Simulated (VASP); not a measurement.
Method: PBEsol GGA, VASP's PBE PAW potentials (set 64) (plane waves; VASP).

A VASP calculation is set up with these files.

### POSCAR
```
Mg2Si
1
   -0.0000000000     2.9339613652     2.9339613652
    2.9339613652     0.0000000000     2.9339613652
    2.9339613652     2.9339613652     0.0000000000
Mg Si
2 1
Direct
  0.2500000000   0.2500000000   0.2500000000
  0.7500000000   0.7500000000   0.7500000000
  0.0000000000   0.0000000000   0.0000000000
```

KPOINTS:
```
Automatic
0
Gamma
  9 9 9
0 0 0
```

### INCAR
```
SYSTEM = Mg2Si
PREC = Accurate
ENCUT = 500
EDIFF = 1E-6
NELM = 100
ALGO = Normal
LREAL = .FALSE.
LASPH = .TRUE.
ISMEAR = 1
SIGMA = 0.1
GGA = PS
LWAVE = .FALSE.
LCHARG = .FALSE.
IBRION = 2
ISIF = 3
NSW = 40
EDIFFG = -0.02
PSTRESS = 200
```

POTCAR, in this order: Mg Si (PBE.64 set). Program: vasp_std.

Output

**OSZICAR**
```
       N       E                     dE             d eps       ncg     rms          rms(c)
DAV:   1     0.757754348371E+01    0.75775E+01   -0.30067E+03   560   0.729E+02
DAV:   2    -0.931919544355E+01   -0.16897E+02   -0.16194E+02   832   0.721E+01
DAV:   3    -0.961552916602E+01   -0.29633E+00   -0.27413E+00   736   0.109E+01
DAV:   4    -0.961732482237E+01   -0.17957E-02   -0.17956E-02   856   0.834E-01
DAV:   5    -0.961732631155E+01   -0.14892E-05   -0.14889E-05   752   0.228E-02    0.410E+00
DAV:   6    -0.911173338787E+01    0.50559E+00   -0.10311E+00   616   0.453E+00    0.247E+00
DAV:   7    -0.901754335988E+01    0.94190E-01   -0.43618E-01   744   0.304E+00    0.104E+00
DAV:   8    -0.901440604867E+01    0.31373E-02   -0.13985E-02   640   0.768E-01    0.174E-01
DAV:   9    -0.901415885835E+01    0.24719E-03   -0.91490E-04   784   0.160E-01    0.125E-01
DAV:  10    -0.901415986370E+01   -0.10053E-05   -0.11581E-04   808   0.613E-02    0.107E-01
DAV:  11    -0.901415457870E+01    0.52850E-05   -0.98831E-06   672   0.176E-02    0.156E-02
DAV:  12    -0.901415453431E+01    0.44394E-07   -0.27301E-07   512   0.363E-03
   1 F= -.27087554E+01 E0= -.27087199E+01  d E =-.270876E+01
```

**OUTCAR**
```
------------------------ aborting loop because EDIFF is reached ----------------------------------------
  FORCE on cell =-STRESS in cart. coord.  units (eV):
  Direction    XX          YY          ZZ          XY          YZ          ZX
  --------------------------------------------------------------------------------------
  Total        6.2627427      6.2627427      6.2627427      0.0000000     -0.0000000      0.0000000
  in kB      198.6469879    198.6469879    198.6469879      0.0000000     -0.0000000      0.0000000
  external PRESSURE =      -1.3530121 kB  Pullay stress =     200.0000000 kB
  volume of cell :       50.51
      direct lattice vectors                 reciprocal lattice vectors
     0.000000000  2.933961365  2.933961365    -0.170418059  0.170418059  0.170418059
     2.933961365  0.000000000  2.933961365     0.170418059 -0.170418059  0.170418059
     2.933961365  2.933961365  0.000000000     0.170418059  0.170418059 -0.170418059
  FREE ENERGIE OF THE ION-ELECTRON SYSTEM (eV)
  ---------------------------------------------------
  free  energy   TOTEN  =        -9.0141545343 eV

  energy  without entropy=       -9.0140480256  energy(sigma->0) =       -9.01411903
  enthalpy is  TOTEN    =        -2.7087554258 eV   P V=        6.3053991085

 reached required accuracy - stopping structural energy minimisation
```
(Selected blocks of OUTCAR.)

The compound is Mg2Si in the antifluorite structure. It was relaxed first under an external pressure of 20 GPa.
